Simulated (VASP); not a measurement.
Crystal: Mg2TeS.

```
Mg Te S
1.0
     4.65388    0.00000    0.00000
     0.00000    4.65388    0.00000
     0.00000    0.00000    9.20584
Mg Te S
4 2 2
Direct
  0.00000 0.00000 0.00000
  0.50000 0.50000 0.00000
  0.00000 0.50000 0.67518
  0.50000 0.00000 0.32482
  0.00000 0.50000 0.30118
  0.50000 0.00000 0.69882
  0.00000 0.50000 0.91244
  0.50000 0.00000 0.08756
```

The cell was built by a generator and needn't be a form met in nature.

| Item | Value |
| --- | --- |
| Program | VASP 6.6.1 |
| Task | relaxation of cell and atoms |
| Functional | PBE |
| Potentials or basis | VASP PAW PBE potentials, release 64 (Mg, Te, S) |
| Cutoff | 520 eV |
| k mesh | 3 × 3 × 2 |
| Occupations | gaussian, width 0.15 eV |
| Spin | no spin polarisation |

At the start: pressure 1.7 GPa; volume 24.92 Å³/atom.

Question: Where does the relaxation end?

Answer: Over 23 steps the energy falls by 195.8 meV/atom and the volume is 24.37 Å³/atom (-2.2 %); space group P4/nmm (No. 129, to 0.05 Å).

Step by step:
```
step  energy change (eV)  largest force (eV/Å)  pressure (GPa)  volume (Å³)
   1              0.0000                3.0065            1.71       199.39
   2             -0.6419                1.0022           -1.31       206.91
   3             -0.6469                1.0060           -1.17       206.02
   4             -0.8621                0.9378           -0.51       201.60
   5             -1.3157                0.6865            2.27       188.70
   6              1.1067                5.5571           17.66       164.58
   7             -1.3044                0.7036            2.62       187.33
   8             -1.2428                0.6845            5.67       179.26
   9             -1.3260                0.7086            3.45       184.77
  10             -1.4550                0.4468            2.51       187.61
  11             -1.5015                0.4291            1.62       191.00
  12             -1.5024                0.3837            1.58       190.63
  13             -1.5388                0.1819            0.76       193.70
  14             -1.5483                0.1225           -0.16       196.89
  15             -1.5483                0.1183           -0.29       196.77
  16             -1.5466                0.1376            0.13       195.23
  17             -1.5484                0.1151           -0.10       196.31
  18             -1.5485                0.1154           -0.09       196.45
  19             -1.5484                0.1148           -0.12       196.61
  20             -1.5512                0.1073           -0.16       196.37
  21             -1.5577                0.0869           -0.04       195.67
  22             -1.5630                0.1204            0.18       194.25
  23             -1.5663                0.0476            0.03       194.98
```

Final structure:
```
CELL_PARAMETERS angstrom
4.49166 0.00000 0.00000
0.00000 4.49166 0.00000
0.00000 0.00000 9.66433
ATOMIC_POSITIONS crystal
Mg 0.00000 0.00000 0.00000
Mg 0.50000 0.50000 0.00000
Mg 0.00000 0.50000 0.62905
Mg 0.50000 0.00000 0.37095
Te 0.00000 0.50000 0.33837
Te 0.50000 0.00000 0.66163
S 0.00000 0.50000 0.89475
S 0.50000 0.00000 0.10525
```

Caveat: the k mesh is coarse (spacing up to 0.45 Å⁻¹), so the values aren't converged.

The PBE cell relaxation behind this (8 atoms in its input) needed 2.3 min of wall time on one MPI rank of Intel Xeon 6975P-C (Granite Rapids). The command was `mpirun -np 1 vasp_std > vasp.out`. The host was shared, so the time is rough.
